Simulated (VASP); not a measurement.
# Driving VASP from ASE on GePd, part 2 of 4

Do ASE scripts that read GePd from different structure formats give one answer, and do several routes find one equilibrium volume? All runs use PBEsol. Left out of this account: 1 further run (self-consistent run: a reference on another mesh). The start is a cell from a database of measured crystal structures.

VASP 6.6.1; PBEsol; plane waves and PAW (Ge_d, Pd).

So far. Step 2 (Self-consistent run (PBEsol, through ASE)): The pressure is 3.50 GPa and the largest force 2.257 eV/Å, so the cell is not at a minimum at these settings.

**3. Total energy, forces and stress (PBEsol, through ASE)**

The single point through ASE, with the structure read from a CIF with its space group. The mesh changes to 5×8×5, so this is no clean test of the format.

run.py

```python
import numpy as np
from ase.calculators.vasp import Vasp
from ase.io import read
from ase.dft.bandgap import bandgap

atoms = read('GePd.cif')

calc = Vasp(
    xc='pbesol',
    pp='PBE',
    prec='Accurate',
    encut=410,
    ediff=1e-06,
    nelm=100,
    ismear=-1,
    sigma=0.05,
    lreal=False,
    algo='Normal',
    nbands=59,
    lasph=True,
    lorbit=11,
    lwave=False,
    lcharg=False,
    kpar=8,
    isif=2,
    pp_version='64',
    setups={'Ge': '_d', 'Pd': ''},
    kpts=(5, 8, 5),
    gamma=True,
    txt='vasp.out',
)
atoms.calc = calc

print("energy (eV):", round(atoms.get_potential_energy(), 6))
print("Fermi level (eV):", round(calc.get_fermi_level(), 4))
print("forces (eV/A):")
print(np.round(atoms.get_forces(), 4))
print("stress (GPa, Voigt, tension positive):", np.round(atoms.get_stress() * 160.21766, 3))
gap, p1, p2 = bandgap(calc, direct=False)
print("gap on the mesh (eV):", round(gap, 4))
```

GePd.cif

```cif
data_GePd
_cell_length_a 5.78200000
_cell_length_b 3.48100000
_cell_length_c 6.25900000
_cell_angle_alpha 90.00000000
_cell_angle_beta 90.00000000
_cell_angle_gamma 90.00000000
_space_group_name_H-M_alt 'Pnma'
_space_group_name_Hall '-P 2ac 2n'
_space_group_IT_number 62
loop_
_space_group_symop_operation_xyz
'x,y,z'
'-x,-y,-z'
'-x+1/2,-y,z+1/2'
'x+1/2,y,-z+1/2'
'x+1/2,-y+1/2,-z+1/2'
'-x+1/2,y+1/2,z+1/2'
'-x,y+1/2,-z'
'x,-y+1/2,z'
loop_
_atom_site_label
_atom_site_type_symbol
_atom_site_symmetry_multiplicity
_atom_site_Wyckoff_symbol
_atom_site_fract_x
_atom_site_fract_y
_atom_site_fract_z
_atom_site_occupancy
Ge1 Ge 4 c 0.8100000000 0.7500000000 0.5750000000 1
Pd1 Pd 4 c 0.9950000000 0.7500000000 0.1660000000 1
```

Potentials, in the order of the species: Ge_d and Pd (PBE family, release 64).

Run with:

```bash
$ export ASE_VASP_COMMAND="mpirun -np 8 vasp_std"
$ python run.py
```

Log:

```text
energy (eV): -46.944238
Fermi level (eV): 9.2534
forces (eV/A):
[[ 1.1164  0.      0.4873]
 [-1.1164  0.     -0.4873]
 [-1.1164 -0.      0.4873]
 [ 1.1164  0.     -0.4873]
 [-0.2206 -0.      2.2428]
 [ 0.2206 -0.     -2.2428]
 [ 0.2206 -0.      2.2428]
 [-0.2206 -0.     -2.2428]]
stress (GPa, Voigt, tension positive): [-4.594 -2.003 -4.045 -0.    -0.    -0.   ]
gap on the mesh (eV): 0.0
```

The job ended after 26 s (8 MPI ranks of Intel Xeon 6975P-C (Granite Rapids), shared host; peak memory 2.5 GiB; 3 min of CPU time).

ASE turned this into the INCAR:

```
ENCUT = 410.000000
SIGMA = 0.050000
EDIFF = 1.00e-06
ALGO = Normal
GGA = PS
PREC = Accurate
ISIF = 2
ISMEAR = -1
KPAR = 8
LORBIT = 11
NBANDS = 59
NELM = 100
LASPH = .TRUE.
LCHARG = .FALSE.
LWAVE = .FALSE.
LREAL = .FALSE.
```

The KPOINTS that ASE wrote:

```
KPOINTS created by Atomic Simulation Environment
0
Gamma
5 8 5
0 0 0
```

vasp.out:

```text
[banner, memory and clock lines left out]
running    8 mpi-ranks, on    1 nodes
 distrk:  each k-point on    1 cores,    8 groups
 distr:  one band on    1 cores,    1 groups

 POSCAR found type information on POSCAR GePd
 POSCAR found :  2 types and       8 ions
 [... a notice as in an earlier step ...]

 [... a notice as in an earlier step ...]

 LDA part: xc-table for (Slater+PW92), standard interpolation
 POSCAR, INCAR and KPOINTS ok, starting setup
 FFT: planning ... GRIDC
 FFT: planning ... GRID_SOFT
 FFT: planning ... GRID
 WAVECAR not read
 entering main loop
       N       E                     dE             d eps       ncg     rms          rms(c)
DAV:   1     0.106025306785E+04    0.10603E+04   -0.35899E+04  6983   0.368E+03
DAV:   2     0.146828513754E+03   -0.91342E+03   -0.87194E+03  5310   0.950E+02
DAV:   3    -0.351563936003E+02   -0.18198E+03   -0.17257E+03  5524   0.221E+02
DAV:   4    -0.483854447106E+02   -0.13229E+02   -0.12924E+02  6187   0.697E+01
DAV:   5    -0.487705389184E+02   -0.38509E+00   -0.38404E+00  5889   0.125E+01    0.186E+01
DAV:   6    -0.473503693345E+02    0.14202E+01   -0.73497E+00  6173   0.151E+01    0.821E+00
DAV:   7    -0.470369346379E+02    0.31343E+00   -0.11440E+00  5917   0.860E+00    0.485E+00
DAV:   8    -0.469598648158E+02    0.77070E-01   -0.24908E-01  5998   0.268E+00    0.755E-01
DAV:   9    -0.469546943134E+02    0.51705E-02   -0.27246E-02  6993   0.149E+00    0.331E-01
DAV:  10    -0.469539428093E+02    0.75150E-03   -0.52473E-03  6029   0.497E-01    0.897E-02
DAV:  11    -0.469539810987E+02   -0.38289E-04   -0.65771E-04  5763   0.176E-01    0.461E-02
DAV:  12    -0.469539914690E+02   -0.10370E-04   -0.48191E-05  6894   0.529E-02    0.115E-02
DAV:  13    -0.469539885682E+02    0.29008E-05   -0.57123E-06  4961   0.152E-02    0.377E-03
DAV:  14    -0.469539882737E+02    0.29448E-06   -0.83081E-07  3063   0.491E-03
   1 F= -.46953988E+02 E0= -.46944238E+02  d E =-.195010E-01
```

Parts of OUTCAR (step 3):

```text
 Found     45 irreducible k-points:

   NELECT =      96.0000    total number of electrons

 E-fermi :   9.2534

 k-point     1 :       0.0000    0.0000    0.0000
  band No.  band energies     occupation
    ...
     45       7.0509      2.00000
     46       7.2580      2.00000
     47       8.2905      2.00000
     48       9.0814      1.93784
     49       9.2704      0.83183
     50       9.8682      0.00001
     51      12.9599      0.00000
     52      13.0577      0.00000
     53      13.0936      0.00000
     54      13.6221      0.00000
    ...

 k-point     2 :       0.2000    0.0000    0.0000
  band No.  band energies     occupation
    ...
     43       6.8223      2.00000
     44       6.9179      2.00000
     45       6.9999      2.00000
     46       7.2624      2.00000
     47       7.8652      2.00000
     48       9.5373      0.00682
     49       9.7961      0.00004
     50      10.9078      0.00000
     51      12.2315      0.00000
     52      12.8613      0.00000
    ...

  Total        3.6122046      1.5746155      3.1802735     -0.0000000      0.0000000      0.0000000
  in kB       45.9405156     20.0261771     40.4471564     -0.0000000      0.0000000      0.0000000
  external PRESSURE =      35.4712830 kB  Pullay stress =       0.0000000 kB

 POSITION                                       TOTAL-FORCE (eV/Angst)
 -----------------------------------------------------------------------------------
      4.68342      2.61075      3.59893         1.116396      0.000000      0.487277
      1.09858      0.87025      2.66007        -1.116396      0.000000     -0.487277
      3.98958      0.87025      0.46943        -1.116396     -0.000000      0.487277
      1.79242      2.61075      5.78957         1.116396      0.000000     -0.487277
      5.75309      2.61075      1.03899        -0.220596     -0.000000      2.242830
      0.02891      0.87025      5.22001         0.220596     -0.000000     -2.242830
      2.91991      0.87025      4.16849         0.220596     -0.000000      2.242830
      2.86209      2.61075      2.09051        -0.220596     -0.000000     -2.242830
 -----------------------------------------------------------------------------------
    total drift:                               -0.000000     -0.000000      0.000000

  FREE ENERGIE OF THE ION-ELECTRON SYSTEM (eV)
  ---------------------------------------------------
  free  energy   TOTEN  =       -46.9539882737 eV

  energy  without entropy=      -46.9344872483  energy(sigma->0) =      -46.94423776

 total charge
# of ion       s       p       d       tot
------------------------------------------
    1        1.157   1.107  10.074  12.338
    2        1.157   1.107  10.074  12.338
    3        1.157   1.107  10.074  12.338
    4        1.157   1.107  10.074  12.338
    5        0.492   0.611   8.607   9.709
    6        0.492   0.611   8.607   9.709
    7        0.492   0.611   8.607   9.709
    8        0.492   0.611   8.607   9.709
--------------------------------------------------
tot          6.595   6.869  74.725  88.189

[... 8 parts as in an earlier step ...]

[... 6 further parts left out ...]
```

Numbers from this step:

| Property | Result |
| --- | --- |
| free energy (TOTEN) | -46.95 eV |
| energy at zero smearing | -46.94 eV |
| Fermi energy | 9.253 eV |
| pressure | 3.547 GPa |

Force by atom:

```
atom  x (eV/Å)  y (eV/Å)  z (eV/Å)  size
 Ge1      1.12      0.00      0.49  1.22
 Ge2     -1.12      0.00     -0.49  1.22
 Ge3     -1.12      0.00      0.49  1.22
 Ge4      1.12      0.00     -0.49  1.22
 Pd5     -0.22      0.00      2.24  2.25
 Pd6      0.22      0.00     -2.24  2.25
 Pd7      0.22      0.00      2.24  2.25
 Pd8     -0.22      0.00     -2.24  2.25
```

The energy lies +2.59 meV an atom from the first script, on another mesh.

[end of part 2 of 4]

[Lines on the potential files, build, host, timing and source positions are cut from VASP's logs without a mark.]

[Logs are printed without paths, hosts, clocks, repeated set-up lines and the standing remarks that a program may print on its own settings, such as how far it seeks lower states.]

[Hosts, paths, dates, database ids (printed as entryN), source tags and the programs' standing remarks are cut or masked in the printed files.]

[A measured line is paired with the nearest computed mode of its activity, which favours agreement.]

[In band tables of VASP the shares of atoms and orbitals are scaled to a sum of 1 inside the atoms' spheres.]
